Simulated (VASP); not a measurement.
# Al3AuN (a cell with a defect) in VASP: a series of runs

The runs below take Al3AuN (a cell with a defect) through single point, molecular dynamics, with PBE.

All numbers are computed with VASP 6.6.1; they aren't measurements. Logs are shortened: lines on timing, memory, paths and dates and some standing lists are left out, and cuts for length are marked.

### 1 The structure

The cell holds a defect, 5 atoms: a = 4.000 Å, b = 4.000 Å, c = 3.997 Å, α = 90.10°, β = 89.89°, γ = 90.21°.

The cell was built by a generator and needn't be a form met in nature.

### 2 Single point, PBE

Input file INCAR:

```
SYSTEM = Al3AuN
PREC     = Accurate       ! precision mode
ENCUT    = 520            ! plane-wave cutoff, eV
EDIFF    = 1E-6           ! SCF threshold, eV
ISMEAR   = -1             ! smearing method
SIGMA    = 0.05           ! smearing width, eV
LREAL    = .FALSE.        ! projectors in reciprocal space
LASPH    = .TRUE.         ! aspherical terms in the spheres
NELM     = 60             ! most SCF steps
ALGO     = Normal         ! electronic algorithm
ISIF     = 2              ! what is computed and relaxed
LWAVE    = .FALSE.        ! write WAVECAR
LCHARG   = .TRUE.         ! write CHGCAR
GGA      = PE             ! functional
LELF     = .TRUE.         ! ELF
LVHAR    = .TRUE.       
NBANDS   = 20             ! bands
```

Input file KPOINTS:

```
Automatic mesh
0
G
  4 4 4
  0 0 0
```

Input file POSCAR:

```
Al3AuN
1.0
    3.9996980000     -0.0073780000      0.0037230000
   -0.0073780000      3.9998640000     -0.0035630000
    0.0037230000     -0.0035630000      3.9974150000
Al N Au
3 1 1
Direct
    0.0089161331      0.9918908754      0.9906879602
    0.9932993475      0.4983988596      0.4917467267
    0.4854667171      0.5053900524     -0.0012059513
    0.4943206265     -0.0020324163      0.5016878165
    0.4971292002      0.4935667606      0.4923093465
```

Potentials or basis: VASP PAW PBE potentials, release 64 (Al, N, Au).

On the command line:

```bash
cat potpaw_PBE.64/Al/POTCAR potpaw_PBE.64/N/POTCAR potpaw_PBE.64/Au/POTCAR > POTCAR
mpirun -np 1 vasp_std > vasp.out
```

OUTCAR:

```text
SYSTEM = Al3AuN
   PREC = Accurate
   ENCUT = 520
   EDIFF = 1E-6
   ISMEAR = -1
   LREAL = .FALSE.
   LASPH = .TRUE.
   NELM = 60
   ISIF = 2
   GGA = PE

 ion  position               nearest neighbor table
   1  0.009  0.992  0.991-   3 2.73   3 2.80   2 2.80   2 2.82   2 2.85   2 2.85   3 2.85   3 2.94
                             5 3.43   5 3.43   5 3.44   5 3.44   5 3.48
   2  0.993  0.498  0.492-   5 1.98   5 2.02   3 2.78   1 2.80   1 2.82   3 2.83   3 2.83   1 2.85
                             1 2.85   3 2.87
   3  0.485  0.505  0.999-   5 1.97   5 2.03   1 2.73   2 2.78   1 2.80   2 2.83   2 2.83   1 2.85
                             2 2.87   1 2.94
   4  0.494  0.998  0.502-   5 1.98   5 2.02
   5  0.497  0.494  0.492-   3 1.97   4 1.98   2 1.98   2 2.02   4 2.02   3 2.03   1 3.43   1 3.43
                             1 3.44   1 3.44   1 3.48

  LATTYP: Found a triclinic cell.
 ALAT       =     3.9997065376
 B/A-ratio  =     1.4116311833
 C/A-ratio  =     0.9994279040
 COS(alpha) =     0.0000566138
 COS(beta)  =     0.0018638108
 COS(gamma) =     0.7057862161

  Lattice vectors:

 A1 = (   3.9996980000,  -0.0073780000,   0.0037230000)
 A2 = (   3.9923200000,   3.9924860000,   0.0001600000)
 A3 = (   0.0037230000,  -0.0035630000,   3.9974150000)

Analysis of symmetry for initial positions (statically):
=====================================================================
 Subroutine PRICEL returns:
 Original cell was already a primitive cell.

 Routine SETGRP: Setting up the symmetry group for a
 triclinic supercell.

 Subroutine GETGRP returns: Found  1 space group operations
 (whereof  1 operations were pure point group operations)
 out of a pool of  2 trial point group operations.

The static configuration has the point symmetry C_1 .

Analysis of symmetry for dynamics (positions and initial velocities):
=====================================================================
 Subroutine PRICEL returns:
 Original cell was already a primitive cell.

 Routine SETGRP: Setting up the symmetry group for a
 triclinic supercell.

 Subroutine GETGRP returns: Found  1 space group operations
 (whereof  1 operations were pure point group operations)
 out of a pool of  2 trial point group operations.

The dynamic configuration has the point symmetry C_1 .
[... 97 lines left out ...]
   ISTART =      0    job   : 0-new  1-cont  2-samecut
   ICHARG =      2    charge: 1-file 2-atom 10-const
   ISPIN  =      1    spin polarized calculation?
   LNONCOLLINEAR =      F non collinear calculations
   LSORBIT =      F    spin-orbit coupling
   LASPH  =      T    aspherical Exc in radial PAW
   ENCUT  =  520.0 eV  38.22 Ry    6.18 a.u.   7.44  7.44  7.43*2*pi/ulx,y,z
   NELM   =     60;   NELMIN=  2; NELMDL= -5     # of ELM steps
   EDIFF  = 0.1E-05   stopping-criterion for ELM
   LREAL  =      F    real-space projection
   EDIFFG = 0.1E-04   stopping-criterion for IOM
   NSW    =      0    number of steps for IOM
   IBRION =     -1    ionic relax: 0-MD 1-quasi-New 2-CG
   NFREE  =      0    steps in history (QN), initial steepest desc. (CG)
   ISIF   =      2    stress and relaxation
   ISYM   =      2    0-nonsym 1-usesym 2-fastsym
   POTIM  = 0.5000    time-step for ionic-motion
   TEBEG  =    0.0;   TEEND  =   0.0 temperature during run
   PSTRESS=    0.0 pullay stress
   NELECT =      25.0000    total number of electrons
   NUPDOWN=      -1.0000    fix difference up-down
   EMIN   =  10.00;   EMAX   =-10.00  energy-range for DOS
   EFERMI =   0.00;   METHOD = LEGACY
   ISMEAR =    -1;   SIGMA  =   0.05  broadening in eV -4-tet -1-fermi 0-gaus
   EFERMI_NEDOS =   21; number of points for ismear=-14 and -15
   IALGO  =     38    algorithm
   IMIX   =      4    mixing-type and parameters
     AMIX     =   0.40;   BMIX     =  1.00
     AMIX_MAG =   1.60;   BMIX_MAG =  1.00
  volume/ion in A,a.u.               =      12.79        86.31
  Fermi-wavevector in a.u.,A,eV,Ry     =   1.197030  2.262059 19.495525  1.432881
  Thomas-Fermi vector in A             =   2.332955
   LORBIT       =      0    0 simple, 1 ext, 2 COOP (PROOUT), +10 PAW based schemes
   GGA     = PE    functional components
   LHFCALC =     F    Hartree Fock is set to
   AEXX    =    0.0000 exact exchange contribution
   IVDW    =     0    specifies the selected vdW correction
   LEPSILON=     F    determine dielectric tensor
   LRPA    =     F    only Hartree local field effects (RPA)
 non-spin polarized calculation
  energy-cutoff  :      520.00
  volume of cell :       63.95
 maximum number of plane-waves:      1747
 NGX is ok and might be reduce to    30
   NGX = 15   NGY = 15   NGZ = 15

 number of electron      24.9999998 magnetization

 Free energy of the ion-electron system (eV)
  ---------------------------------------------------
  ext. energy  EPLUGINS =         0.00000000
  ---------------------------------------------------
  free energy    TOTEN  =        -9.24159089 eV

  energy without entropy =       -9.20786313  energy(sigma->0) =       -9.22472701

 E-fermi :  10.6143     XC(G=0): -11.4527

 val. band max:       10.6128757114   @ k =  -0.2500   0.2500   0.0000
 cond. band min:      10.6155381487   @ k =   0.5000   0.2500   0.2500
 fundamental gap:      0.0026624374
 Fermi energy:        10.6142988928

 k-point     1 :       0.0000    0.0000    0.0000
  band No.  band energies     occupation
      1      -6.0256      2.00000
      2      -1.6362      2.00000
      3      -0.5488      2.00000
      4       1.0419      2.00000
      5       2.0113      2.00000
      6       2.0181      2.00000
[... 541 lines left out ...]
     19      17.3711      0.00000
     20      17.6017      0.00000

 [... further k-points ...]
[... 5 lines left out ...]
  --------------------------------------------------------------------------------------
  -------------------------------------------------------------------------------------
  Total       44.8548107     18.9838516     44.7893891     -0.2664429     -0.1888934      0.1835399
  in kB     1123.7511370    475.6039425   1122.1121259     -6.6752146     -4.7323626      4.5982408
  external PRESSURE =     907.1557351 kB  Pullay stress =       0.0000000 kB

 VOLUME and BASIS-vectors are now :
 -----------------------------------------------------------------------------
  energy-cutoff  :      520.00
  volume of cell :       63.95
      direct lattice vectors                 reciprocal lattice vectors
     3.999698000 -0.007378000  0.003723000     0.250019943  0.000460970 -0.000232446
    -0.007378000  3.999864000 -0.003563000     0.000460970  0.250009549  0.000222411
     0.003723000 -0.003563000  3.997415000    -0.000232446  0.000222411  0.250162082

 POSITION                                       TOTAL-FORCE (eV/Angst)
 -----------------------------------------------------------------------------------
      0.03203      3.96383      3.95669        -0.196135      0.223521     -0.098815
      3.97105      1.98445      1.96764         1.040379      0.184197     -0.049514
      1.94171      2.01435      3.99260        -0.232877      0.487749     -1.971355
      1.97164      3.98630      2.00374        -0.155908     -0.547356      0.473849
      1.98656      1.96878      1.96806        -0.455459     -0.348110      1.645836
 -----------------------------------------------------------------------------------
    total drift:                                0.000341      0.000123      0.000178

  FREE ENERGIE OF THE ION-ELECTRON SYSTEM (eV)
  ---------------------------------------------------
  free  energy   TOTEN  =        -9.2415908933 eV

  energy  without entropy=       -9.2078631332  energy(sigma->0) =       -9.22472701
```

OSZICAR:

```text
N       E                     dE             d eps       ncg     rms          rms(c)
DAV:   1     0.113665244553E+03    0.11367E+03   -0.11212E+04  1464   0.108E+03
DAV:   2    -0.598275048456E+01   -0.11965E+03   -0.11473E+03  1700   0.224E+02
DAV:   3    -0.121124189990E+02   -0.61297E+01   -0.60099E+01  1772   0.478E+01
DAV:   4    -0.121824455076E+02   -0.70027E-01   -0.69928E-01  1676   0.534E+00
DAV:   5    -0.121832398212E+02   -0.79431E-03   -0.79426E-03  1692   0.614E-01    0.247E+01
DAV:   6    -0.101897620253E+02    0.19935E+01   -0.24929E+01  1732   0.364E+01    0.196E+01
DAV:   7    -0.943864530507E+01    0.75112E+00   -0.92083E+00  1680   0.123E+01    0.121E+01
DAV:   8    -0.926375664289E+01    0.17489E+00   -0.79836E-01  1528   0.475E+00    0.279E+00
DAV:   9    -0.924345928336E+01    0.20297E-01   -0.44972E-02  1568   0.189E+00    0.438E-01
DAV:  10    -0.924174998823E+01    0.17093E-02   -0.10274E-02  1608   0.648E-01    0.195E-01
DAV:  11    -0.924169192352E+01    0.58065E-04   -0.29480E-03  1696   0.364E-01    0.991E-02
DAV:  12    -0.924159120506E+01    0.10072E-03   -0.54696E-04  1644   0.130E-01    0.268E-02
DAV:  13    -0.924159098127E+01    0.22379E-06   -0.24340E-05  1636   0.360E-02    0.108E-02
DAV:  14    -0.924159089325E+01    0.88024E-07   -0.34688E-06  1304   0.116E-02
   1 F= -.92415909E+01 E0= -.92247270E+01  d E =-.337278E-01
```

stdout:

```text
POSCAR found type information on POSCAR AlN Au
 POSCAR found :  3 types and       5 ions
 scaLAPACK will be used
 LDA part: xc-table for (Slater+PW92), standard interpolation
 POSCAR, INCAR and KPOINTS ok, starting setup
 FFT: planning ... GRIDC
 FFT: planning ... GRID_SOFT
 FFT: planning ... GRID
 WAVECAR not read
 entering main loop
```

Run time: 34 s. Hardware: 1 thread of Intel Xeon Platinum 8375C at 2.90GHz (Ice Lake), shared host; peak memory 0.19 GiB.

What came out:

* Free energy: -9.2416 eV
* Pressure: 90.7 GPa
* Largest force: 2.044 eV/Å
* Band gap on the k mesh: none (metal or under the smearing width)

Forces in eV/Å, atoms in the order of the input:
```
Al  -0.196  0.224 -0.099
Al   1.040  0.184 -0.050
Al  -0.233  0.488 -1.971
N   -0.156 -0.547  0.474
Au  -0.455 -0.348  1.646
```

Levels at points of the mesh, in eV from the Fermi level:
| k point | band 9 | band 10 | band 11 | band 12 | band 13 | band 14 | band 15 | band 16 |
| --- | --- | --- | --- | --- | --- | --- | --- | --- |
| (0.00, 0.00, 0.00) | -5.04 | -4.85 | -1.43 | -0.41 | -0.17 | -0.13 | 0.32 | 2.93 |
| (0.50, 0.00, 0.00) | -4.17 | -2.72 | -2.51 | 0.14 | 0.31 | 0.43 | 0.66 | 1.88 |
| (0.00, 0.50, 0.00) | -2.29 | -2.25 | -1.74 | -1.72 | -1.69 | 0.40 | 3.27 | 3.41 |
| (0.50, 0.50, 0.00) | -4.79 | -2.35 | -1.35 | -0.20 | -0.18 | 1.55 | 1.67 | 2.14 |
| (0.00, 0.00, 0.50) | -4.16 | -2.76 | -2.49 | 0.17 | 0.32 | 0.37 | 0.66 | 1.86 |
| (0.50, 0.00, 0.50) | -5.11 | -4.84 | -1.33 | -1.23 | -1.05 | 0.57 | 3.25 | 3.27 |
| (0.00, 0.50, 0.50) | -4.80 | -2.34 | -1.36 | -0.21 | -0.18 | 1.51 | 1.68 | 2.09 |
| (0.50, 0.50, 0.50) | -5.74 | -4.47 | -3.18 | -3.11 | -3.10 | 2.04 | 2.06 | 4.75 |

Caveat: the k mesh is coarse (spacing up to 0.39 Å⁻¹), so the values aren't converged; the pressure on the cell as given is tens of GPa. Spin-orbit coupling is left out, which matters for the levels of Au.

### 3 Single point, PBE

Input file INCAR:

```
SYSTEM = Al3AuN
PREC = Accurate ; ENCUT = 520
EDIFF = 1E-6 ; ISMEAR = -1
SIGMA = 0.05 ; LREAL = .FALSE.
LASPH = .TRUE. ; NELM = 80
ALGO = Normal ; ISIF = 2
LWAVE = .FALSE. ; LCHARG = .TRUE.
GGA = PE ; LELF = .TRUE.
LVHAR = .TRUE. ; NBANDS = 20
```

Input file KPOINTS:

```
regular mesh
0
G
  4 4 4
  0 0 0
```

Input file POSCAR:

```
Al3AuN
1.0
    3.9996980000     -0.0073780000      0.0037230000
   -0.0073780000      3.9998640000     -0.0035630000
    0.0037230000     -0.0035630000      3.9974150000
Al N Au
3 1 1
Direct
    0.0121544866      0.9869549952      0.9837438118
    0.9923442909      0.4991439668      0.4921322785
    0.4783454817      0.5092265466     -0.0068205343
    0.4919542416     -0.0057003737      0.5056530643
    0.4975034634      0.4944194889      0.4942840339
```

Potentials or basis: VASP PAW PBE potentials, release 64 (Al, N, Au).

On the command line:

```bash
cat potpaw_PBE.64/Al/POTCAR potpaw_PBE.64/N/POTCAR potpaw_PBE.64/Au/POTCAR > POTCAR
mpirun -np 1 vasp_std > vasp.out
```

Wall time 34 s (1 thread of Intel Xeon Platinum 8375C at 2.90GHz (Ice Lake), shared host); peak memory 0.2 GiB.

The run converged. Its results:

- Free energy: -9.2791 eV
- Pressure: 90.6 GPa
- Largest force: 1.421 eV/Å
- Band gap on the k mesh: none (metal or under the smearing width)

Forces in eV/Å, atoms in the order of the input:
```
Al  -0.292  0.434 -0.047
Al   1.380  0.076 -0.282
Al  -0.403  0.492  0.320
N   -0.270  0.174  0.689
Au  -0.415 -1.177 -0.680
```

Stress tensor (GPa, compression positive):
```
112.80  -1.02   0.26
 -1.02  47.64   0.02
  0.26   0.02 111.50
```

Levels at points of the mesh, in eV from the Fermi level:
```tsv
k point	band 11	band 12	band 13	band 14	band 15	band 16
(0.00, 0.00, 0.00)	-1.42	-0.41	-0.21	-0.12	0.37	2.93
(0.50, 0.00, 0.00)	-2.46	0.09	0.31	0.47	0.68	1.89
(0.00, 0.50, 0.00)	-1.73	-1.71	-1.69	0.38	3.28	3.44
(0.50, 0.50, 0.00)	-1.34	-0.20	-0.18	1.57	1.64	2.20
(0.00, 0.00, 0.50)	-2.44	0.15	0.32	0.39	0.69	1.88
(0.50, 0.00, 0.50)	-1.37	-1.22	-1.00	0.56	3.25	3.30
(0.00, 0.50, 0.50)	-1.36	-0.20	-0.19	1.48	1.66	2.11
(0.50, 0.50, 0.50)	-3.17	-3.10	-3.07	2.05	2.07	4.77
```

Caveat: the k mesh is coarse (spacing up to 0.39 Å⁻¹), so the values aren't converged; the pressure on the cell as given is tens of GPa.

### 4 Single point, PBE

Input file INCAR:

```
SYSTEM = Al3AuN
  PREC = Accurate
  ENCUT = 520
  EDIFF = 1E-7
  ISMEAR = -1
  SIGMA = 0.05
  LREAL = .False.
  LASPH = .True.
  NELM = 80
  ALGO = Normal
  ISIF = 2
  LWAVE = .False.
  LCHARG = .False.
  GGA = PE
  NBANDS = 20
```

Input file KPOINTS:

```
Automatic mesh
0
Gamma
  4 4 4
  0 0 0
```

Input file POSCAR:

```
Al3AuN
1.0
    3.9996980000     -0.0073780000      0.0037230000
   -0.0073780000      3.9998640000     -0.0035630000
    0.0037230000     -0.0035630000      3.9974150000
Al N Au
3 1 1
Direct
    0.0138198834      0.9829706389      0.9755566717
    0.9950512975      0.5010229410      0.4920393726
    0.4707474252      0.5142010459     -0.0114852960
    0.4882546813     -0.0105457482      0.5113944020
    0.4980508705      0.4947792314      0.4962155931
```

On the command line:

```bash
cat potpaw_PBE.64/Al/POTCAR potpaw_PBE.64/N/POTCAR potpaw_PBE.64/Au/POTCAR > POTCAR
mpirun -np 1 vasp_std > vasp.out
```

It took 38 s on 1 thread of Intel Xeon Platinum 8375C at 2.90GHz (Ice Lake), shared host; peak memory 0.19 GiB.

It converged, with:

```
Free energy            : -9.2802 eV
Pressure               : 90.9 GPa
Largest force          : 3.632 eV/Å
Band gap on the k mesh : none (metal or under the smearing width)
```

Forces on the atoms (eV/Å):
```
Al  -0.386  0.671 -0.007
Al   0.673  0.055 -0.550
Al  -0.570  0.581  2.281
N   -0.464  0.976  0.999
Au   0.747 -2.284 -2.724
```

Stress tensor (GPa, compression positive):
```
113.31  -1.61  -0.10
 -1.61  47.98   0.81
 -0.10   0.81 111.31
```

Levels at points of the mesh, in eV from the Fermi level:
```tsv
k point	band 9	band 10	band 11	band 12	band 13	band 14	band 15	band 16	band 17	band 18
(0.00, 0.00, 0.00)	-5.02	-4.82	-1.45	-0.37	-0.29	-0.09	0.46	2.94	4.60	4.89
(0.50, 0.00, 0.00)	-4.17	-2.83	-2.37	0.02	0.32	0.50	0.71	1.93	2.28	3.25
(0.00, 0.50, 0.00)	-2.30	-2.25	-1.74	-1.69	-1.65	0.36	3.30	3.49	3.50	6.02
(0.50, 0.50, 0.00)	-4.78	-2.37	-1.33	-0.21	-0.16	1.60	1.62	2.29	2.85	4.98
(0.00, 0.00, 0.50)	-4.16	-2.87	-2.38	0.10	0.32	0.40	0.74	1.91	2.16	3.23
(0.50, 0.00, 0.50)	-5.08	-4.80	-1.45	-1.22	-0.91	0.55	3.25	3.34	3.44	4.62
(0.00, 0.50, 0.50)	-4.78	-2.36	-1.37	-0.21	-0.18	1.42	1.67	2.14	3.04	5.03
(0.50, 0.50, 0.50)	-5.70	-4.52	-3.15	-3.09	-3.02	2.05	2.08	4.78	6.01	9.80
```

Caveat: the k mesh is coarse (spacing up to 0.39 Å⁻¹), so the values aren't converged; the pressure on the cell as given is tens of GPa. The run has no spin-orbit coupling, so splittings on Au are missing.

### 5 Molecular dynamics, PBE

INCAR: that of step 4 with these lines changed.

```diff
@@ -3,3 +3,3 @@
   ENCUT = 520
-  EDIFF = 1E-7
+  EDIFF = 1E-5
   ISMEAR = -1
@@ -14,2 +14,11 @@
   GGA = PE
-  NBANDS = 20
+  IBRION = 0
+  NSW = 30
+  POTIM = 0.5
+  TEBEG = 300.0
+  TEEND = 300.0
+  ISYM = 0
+  NELMIN = 4
+  RANDOM_SEED = 796635 0 0
+  MDALGO = 3
+  LANGEVIN_GAMMA = 10 10 10
```

KPOINTS is that of step 4.

Input file POSCAR:

```
Al3AuN
1.0
    3.9996980000     -0.0073780000      0.0037230000
   -0.0073780000      3.9998640000     -0.0035630000
    0.0037230000     -0.0035630000      3.9974150000
Al N Au
3 1 1
Direct
    0.0050720000      0.9974950000      0.9980320000
    0.9958160000      0.4985310000      0.4914860000
    0.4915920000      0.5026470000      0.0013670000
    0.4963610000      0.0012570000      0.4967790000
    0.4966100000      0.4926480000      0.4913570000
```

On the command line:

```bash
cat potpaw_PBE.64/Al/POTCAR potpaw_PBE.64/N/POTCAR potpaw_PBE.64/Au/POTCAR > POTCAR
mpirun -np 1 vasp_std > vasp.out
```

Wall time 4.9 min (1 thread of Intel Xeon Platinum 8375C at 2.90GHz (Ice Lake), shared host); peak memory 0.24 GiB.

The path:
| step | potential energy change (eV) | largest force (eV/Å) | pressure (GPa) | volume (Å³) | temperature (K) |
| --- | --- | --- | --- | --- | --- |
| 1 | 0.0000 | 3.0976 | 91.01 | 63.95 | 383 |
| 2 | -0.0062 | 3.0500 | 90.94 | 63.95 | 409 |
| 3 | -0.0134 | 2.9729 | 90.89 | 63.95 | 451 |
| 4 | -0.0215 | 2.8683 | 90.85 | 63.95 | 468 |
| 5 | -0.0293 | 2.7542 | 90.81 | 63.95 | 481 |
| 6 | -0.0365 | 2.6396 | 90.78 | 63.95 | 516 |
| 7 | -0.0440 | 2.5010 | 90.75 | 63.95 | 518 |
| 8 | -0.0515 | 2.4163 | 90.71 | 63.95 | 492 |
| 9 | -0.0583 | 2.3692 | 90.68 | 63.95 | 486 |
| 10 | -0.0648 | 2.3368 | 90.66 | 63.95 | 494 |
| 11 | -0.0709 | 2.3307 | 90.63 | 63.95 | 497 |
| 12 | -0.0768 | 2.3401 | 90.61 | 63.95 | 510 |
| 13 | -0.0822 | 2.3849 | 90.59 | 63.95 | 513 |
| 14 | -0.0878 | 2.4279 | 90.58 | 63.95 | 520 |
| 15 | -0.0927 | 2.4901 | 90.56 | 63.95 | 558 |
| 16 | -0.0977 | 2.5756 | 90.55 | 63.95 | 577 |
| 17 | -0.1031 | 2.6621 | 90.54 | 63.95 | 577 |
| 18 | -0.1089 | 2.7569 | 90.52 | 63.95 | 583 |
| 19 | -0.1150 | 2.8562 | 90.51 | 63.95 | 617 |
| 20 | -0.1223 | 2.9652 | 90.49 | 63.95 | 626 |
| 21 | -0.1297 | 3.0879 | 90.47 | 63.95 | 613 |
| 22 | -0.1378 | 3.2073 | 90.44 | 63.95 | 655 |
| 23 | -0.1471 | 3.3325 | 90.42 | 63.95 | 671 |
| 24 | -0.1568 | 3.4535 | 90.39 | 63.95 | 664 |
| 25 | -0.1675 | 3.5710 | 90.36 | 63.95 | 684 |
| 26 | -0.1799 | 3.6714 | 90.32 | 63.95 | 707 |
| 27 | -0.1942 | 3.7591 | 90.28 | 63.95 | 742 |
| 28 | -0.2106 | 3.8476 | 90.22 | 63.95 | 773 |
| 29 | -0.2288 | 3.9288 | 90.16 | 63.95 | 796 |
| 30 | -0.2494 | 4.0043 | 90.09 | 63.95 | 821 |

Caveat: the k mesh is coarse (spacing up to 0.39 Å⁻¹), so the values aren't converged. Spin-orbit coupling is left out, which matters for the levels of Au.
